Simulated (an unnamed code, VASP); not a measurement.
# Cross-check of CsLi2IBr2 between VASP and the unnamed code

Wanted: the spread between two codes on one cell, functional and k mesh. The cell is invented: As first built, before any earlier steps moved the atoms or strained the cell (in the runner's words): I for half of the Br in the CsLi2Br3 structure of space group Immm. It may not be a known or stable phase. The cell is taken from a series of runs on this material, whose earlier steps may have relaxed, scaled, displaced or heated it; both programs get it as it stands.

Main program and level: unnamed code; plane waves, with VASP 6.6.1 beside it; LDA.

## Step 1: Set-up

Symmetry: Immm, No. 71, orthorhombic system. The conventional cell has a = 4.720 Å, b = 5.712 Å, c = 13.386 Å, α = 90.00°, β = 90.00°, γ = 90.00°. Cs has 4 I at 3.71 Å and 8 Br at 3.78 to 4.70 Å and 10 Li at 4.13 to 4.50 Å and 2 Cs at 4.72 Å nearest. Nearest to Li lie 1 I at 2.56 Å and 4 Br at 2.64 to 2.88 Å. Nearest to Br lie 4 Li at 2.64 to 2.88 Å and 4 Cs at 3.78 to 4.70 Å. Nearest to I lie 2 Li at 2.56 Å and 4 Cs at 3.71 Å. It derives from CsLi2Br3. As first built, before any earlier steps moved the atoms or strained the cell (in the runner's words): I for half of the Br in the CsLi2Br3 structure of space group Immm. Farther neighbours and most contacts between anions are not listed.

## Step 2: unnamed code: relaxation of cell and atoms, LDA

The unnamed code runs on its default PAW (the set named soft_2) files.

The relaxed volume is the usual yardstick between codes: in a stiff, nearly cubic crystal its relative difference is about their pressure difference at one cell divided by the bulk modulus.

input.yaml reads:

```yaml
crystal:
  lattice:
    - [-2.3599635214, 2.856185017, 6.6930152631]
    - [2.3599635214, -2.856185017, 6.6930152631]
    - [2.3599635214, 2.856185017, -6.6930152631]
  atoms:
    - { symbol: Cs, position: [0.0, 0.5, 0.5] }
    - { symbol: Li, position: [0.30865505, 0.80865505, 0.5] }
    - { symbol: Li, position: [0.69134495, 0.19134495, 0.5] }
    - { symbol: Br, position: [0.77909007, 0.77909007, 0.0] }
    - { symbol: Br, position: [0.22090993, 0.22090993, 0.0] }
    - { symbol: I, position: [0.5, 0.0, 0.5] }
kpoints:
  mp_grid: { grid: [6, 6, 6] }
scf:
  occupations: { method: gaussian, width: 0.03 }
hamiltonian:
  xc: lda
output:
  forces: true
  stress: true
relax:
  f_tol: 0.02
  max_steps: 60
  cell: {}
```

Started as:

```sh
dft run input.yaml --threads 2 --pin off --max-ram 4096MiB --backend cpu --events-out ev --progress --plain --runs-dir out
```

Numbers of over 12 decimals in the logs are rounded to 6 here.

The program printed:

```text
basis.fft_grid_basis auto: the FFT boxes are laid along the combinations [[1, 0, 1], [0, 1, 1], [0, 0, 1]] of the cell's own vectors, 5.712, 4.720 and 7.650 Å long. The dense box has 40×32×54 points. Along the cell's own vectors, as sized, it would have 54×54×54, 2.28 times as many. Of the 8 symmetry operations that the crystal satisfies within crystal.symmetry.tolerance (time reversal apart; of a slab, those that ke [...]
Engine: dft, x86_64-unknown-linux-gnu
Pseudopotentials: kind: paw
Pseudopotential: Cs, paw, valence charge 9, recommended cutoff 420 eV (normal), Cs.paw
Pseudopotential: Li, paw, valence charge 3, recommended cutoff 420 eV (normal), Li.paw
Pseudopotential: Br, paw, valence charge 7, recommended cutoff 420 eV (normal), Br.paw
Pseudopotential: I, paw, valence charge 17, recommended cutoff 420 eV (normal), I.paw
Functional definition: SPW92
  exchange = slater_x
  correlation = pw_c
Crystal: 6 atoms, lattice volume = 180.457 Å³
Basis set: ecut = 420 eV, 3537 PW (Γ), FFT grids on a1+a3, a2+a3, a3
Bands: 29, of which v1, the nominal top of the filled ones, is band 23 counted from 1 (22 counted from 0)
Symmetry: 8 space group operations
Space group: Immm (ITA 71), of the structure as read, at distance tolerance 5.7e-5 Å
k-points: 46 of 216
Non-local potential: Cs, projectors of the file, l = 0: 3, l = 1: 2, l = 2: 2, l = 3: 2
Non-local potential: Li, projectors of the file, l = 0: 3, l = 1: 2, l = 2: 1
Non-local potential: Br, projectors of the file, l = 0: 2, l = 1: 2, l = 2: 2
Non-local potential: I, projectors of the file, l = 0: 2, l = 1: 2, l = 2: 2, l = 3: 2
PAW form: soft (Blöchl's): semilocal exchange-correlation on the pseudo side does not see the compensation charge
PAW frozen core: Cs, regenerated for the run's functional, and the local potential with it (the file was generated under x = pbe(κ = 0.804, μ = 0.219515), c = pbe(β = 0.066725))
PAW frozen core: Br, regenerated for the run's functional, and the local potential with it (the file was generated under x = pbe(κ = 0.804, μ = 0.219515), c = pbe(β = 0.066725))
PAW frozen core: I, regenerated for the run's functional, and the local potential with it (the file was generated under x = pbe(κ = 0.804, μ = 0.219515), c = pbe(β = 0.066725))
PAW one-centre angular grid: Cs, 194 points (default); XC on 64 Gauss nodes
PAW one-centre angular grid: Li, 110 points (default); XC on 64 Gauss nodes
PAW one-centre angular grid: Br, 110 points (default); XC on 64 Gauss nodes
PAW one-centre angular grid: I, 590 points (default); XC on 64 Gauss nodes
Initial density: superposition of atomic densities (neutral atoms: chi_scale 0, normalization atom), corrected by the library's trained network
Initial wavefunctions: pseudopotential atomic-orbital guess
Functional: x = slater, c = lda
SCF iter   1: F=—  HF=-18660.912156 eV  |F-HF|=—  |Δ(HF+E_count)|=         —  Δρ=4.15e-3  dr2=1.43e-2  ethr=1.77e-3  ⟨swp⟩=10.0  Hψ=7534  notcnv=0
preconditioner: auto → Resta (q_TF=auto, 2.172 Å⁻¹)  ε∞=3.0  [insulator: Δε(μ)=3.949 eV  Ē_g=10.676 eV  σ=0.030 eV  W_gap=1.00  n_scr=32 (ndim 8)  ℏωp=15.1 eV  f_vac=0.017  D(μ)=0.00/eV (n_scr^D=0)  ε∞_Penn≈3.0]
SCF iter   2: F=—  HF=-18660.902663 eV  |F-HF|=—  |Δ(HF+E_count)|=   9.49e-3  Δρ=2.18e-3  dr2=5.06e-3  ethr=3.10e-5  ⟨swp⟩=2.3  Hψ=2966  notcnv=0  defer=63
SCF iter   3: F=—  HF=-18660.900761 eV  |F-HF|=—  |Δ(HF+E_count)|=   1.90e-3  Δρ=3.30e-4  dr2=1.75e-4  ethr=1.10e-5  ⟨swp⟩=2.0  Hψ=1957  notcnv=0  defer=63
SCF iter   4: F=—  HF=-18660.900787 eV  |F-HF|=—  |Δ(HF+E_count)|=   2.62e-5  Δρ=6.33e-5  dr2=1.16e-5  ethr=3.81e-7  ⟨swp⟩=2.6  Hψ=2028  notcnv=0  defer=63
SCF iter   5: F=—  HF=-18660.900783 eV  |F-HF|=—  |Δ(HF+E_count)|=   4.50e-6  Δρ=1.51e-5  dr2=4.56e-7  ethr=2.51e-8  ⟨swp⟩=2.0  Hψ=1791  notcnv=0  defer=63
SCF iter   6: F=-18660.900783 eV  HF=-18660.900783 eV  |F-HF|=2.52e-9  |Δ(HF+E_count)|=   2.77e-7  Δρ=3.47e-6  dr2=2.71e-8  ethr=2.17e-10  ⟨swp⟩=5.0  Hψ=5119  notcnv=0
SCF 1 converged in 6 iterations: F = -18660.900783 eV  dr2 = 2.71e-8
  greatest PAW one-centre occupation: 1.000 electrons in one spin orbital (limit 2), on the Li atom at site 2 (counted from 0), in its partial waves of l = 0
relax step   1: F+E_penalty+E_count = -18660.90078289 eV  Δ(F+E_penalty+E_count) = +0.000e0 eV  max|allowed force component| = 4.991e-1 eV/Å  Δτ_max = 0.0000 Å  P = -0.818 GPa  Ω = 180.457 Å³  (6 SCF iters, dr2 threshold 1.00e-7 eV, accepted)
[...]
relax step   3: F+E_penalty+E_count = -18661.01417518 eV  Δ(F+E_penalty+E_count) = -7.044e-3 eV  max|allowed force component| = 2.872e-2 eV/Å  Δτ_max = 0.0311 Å  P = +0.020 GPa  Ω = 171.726 Å³  energy of the carried Pulay correction = +9.601e-4 eV  (4 SCF iters, dr2 threshold 6.00e-7 eV, accepted)
[...]
relax step   4: F+E_penalty+E_count = -18661.01678189 eV  Δ(F+E_penalty+E_count) = -2.607e-3 eV  max|allowed force component| = 1.828e-2 eV/Å  Δτ_max = 0.0186 Å  P = +0.029 GPa  Ω = 171.798 Å³  energy of the carried Pulay correction = +9.520e-4 eV  (5 SCF iters, dr2 threshold 5.78e-8 eV, accepted)
[...]
relax step   5: F+E_penalty+E_count = -18661.01937896 eV  Δ(F+E_penalty+E_count) = -2.597e-3 eV  max|allowed force component| = 3.034e-2 eV/Å  Δτ_max = 0.0361 Å  P = +0.032 GPa  Ω = 171.933 Å³  energy of the carried Pulay correction = +9.368e-4 eV  (5 SCF iters, dr2 threshold 7.03e-8 eV, accepted)
[...]
relax step   6: F+E_penalty+E_count = -18661.02023026 eV  Δ(F+E_penalty+E_count) = -8.513e-4 eV  max|allowed force component| = 1.940e-3 eV/Å  Δτ_max = 0.0072 Å  P = -0.001 GPa  Ω = 172.243 Å³  energy of the carried Pulay correction = +9.020e-4 eV  (4 SCF iters, dr2 threshold 5.75e-8 eV, accepted)
[...]
relax step   7: F+E_penalty+E_count = -18661.01931779 eV  Δ(F+E_penalty+E_count) = +9.125e-4 eV  max|allowed force component| = 1.907e-3 eV/Å  Δτ_max = 0.0000 Å  P = -0.001 GPa  Ω = 172.243 Å³  stress off target by 2.36e-2 GPa  SCF on the basis re-selected at this cell (its energy is not comparable with the rows above)  (5 SCF iters)
basis re-selected at this cell: Δ(F+E_penalty+E_count) = +9.125e-4 eV, ΔP = +0.000 GPa vs the last step (what re-selecting the basis moved, of the pressure what is left beyond the Pulay correction that the steps carried, after the strain that the cell walked since its last selection, with what the two solves' SCF thresholds leave and, on support functions, any second-order correction that the steps lacked; it is no measure of the basis error at this ecutwfc). The dense FFT grid was sized anew with the basis: this SCF ran on 40×30×54 points, the steps before it on 40×32×54, so part of this shift can come from that change (see relax.cell in the input reference). [rest of the remark cut]
SCF converged after 5 iterations
Free energy (F): -18661.019318 eV
Harris-Foulkes:  -18661.019318 eV  (|F-HF|=7.28e-12)
Internal energy: -18661.019318 eV  (E = F + TS)
E sigma→0 (E₀):  -18661.019318 eV
Fermi energy:    5.225739 eV
--- Per-component energies (eV) ---
  E_band       = -638.723268
  E_kinetic    = 647.512311
  E_local      = -3162.042226  (includes V_loc(G=0)·N_el)
  E_nonlocal   = 25.404140
  E_hartree    = 1419.323165
  E_xc         = -846.862591
  E_vxc        = -496.611609  (∫ρ·V_xc dr)
  E_paw        = -13922.140358  (= ΣΔE_a)
  E_vpaw       = -491.632345  (= ΣTr[D̂ρ^β])
  E_aug_tail   = 0.000130  (compensation charges beyond the density's cutoff)
  E_ewald      = -2823.678683
  E_core_change = 1.464794  (= ΣΔE_core)
  E_smearing   = -0.000000  (= −TS)
  E_closure    = 0.000000  (closes the sum)
  Σ components = -18661.019318   (vs F -18661.019318, Δ=0.00e0)
--- Forces (eV/Å), atoms counted from 1 ---
  atom   1  Cs     0.00000000    -0.00000000     0.00000000
  atom   2  Li    -0.00000000    -0.00000000    -0.00188440
  atom   3  Li     0.00000000     0.00000000     0.00188440
  atom   4  Br    -0.00000000    -0.00000000    -0.00190714
  atom   5  Br     0.00000000     0.00000000     0.00190714
  atom   6  I      0.00000000     0.00000000     0.00000000
  max |Σ_I F_I| component: 3.25e-18 eV/Å
--- Stress (GPa, compression-positive) ---
       -0.022027      -0.000000       0.000000
       -0.000000       0.023583      -0.000000
        0.000000      -0.000000      -0.005176
  P = ⅓ Tr σ = -0.0012 GPa (-0.012 kbar)
--- Relaxed structure (6 steps of the walk, 6 accepted, 1 SCFs on fresh bases) ---
  F+E_penalty+E_count = -18661.01931779 eV   max|allowed force component| = 1.907e-3 eV/Å   (the final SCF, on the basis selected at the relaxed cell)
  cell:  # Å, volume = 172.2426 Å³
    - [-2.243971, 2.845820, 6.743044]
    - [2.243971, -2.845820, 6.743044]
    - [2.243971, 2.845820, -6.743044]
  atoms:
    - { symbol: Cs, position: [0, 0.500000, 0.500000] }
    - { symbol: Li, position: [0.298461, 0.798461, 0.500000] }
    - { symbol: Li, position: [0.701539, 0.201539, 0.5] }
    - { symbol: Br, position: [0.786630, 0.786630, 0] }
    - { symbol: Br, position: [0.213370, 0.213370, 0] }
    - { symbol: I, position: [0.5, 0, 0.5] }
```

Wall time 26 s (2 threads of Intel Xeon Platinum 8488C (Sapphire Rapids), shared host); peak memory 0.63 GiB.

Reading the cycles: dr2 is the Hartree energy of the density residual (eV), the measure of convergence; HF is the Harris–Foulkes estimate of the energy, which meets the free energy F at convergence.

(Continued in part 2 of 2.)

[Lines on the potential files, build, host, timing and source positions are cut from VASP's logs without a mark.]

[Logs are printed without paths, hosts, clocks, repeated set-up lines and the standing remarks that a program may print on its own settings, such as how far it seeks lower states.]

[Hosts, paths, dates, database ids (printed as entryN), source tags and the programs' standing remarks are cut or masked in the printed files.]

[VASP runs that did not converge can be left out without a line of their own.]
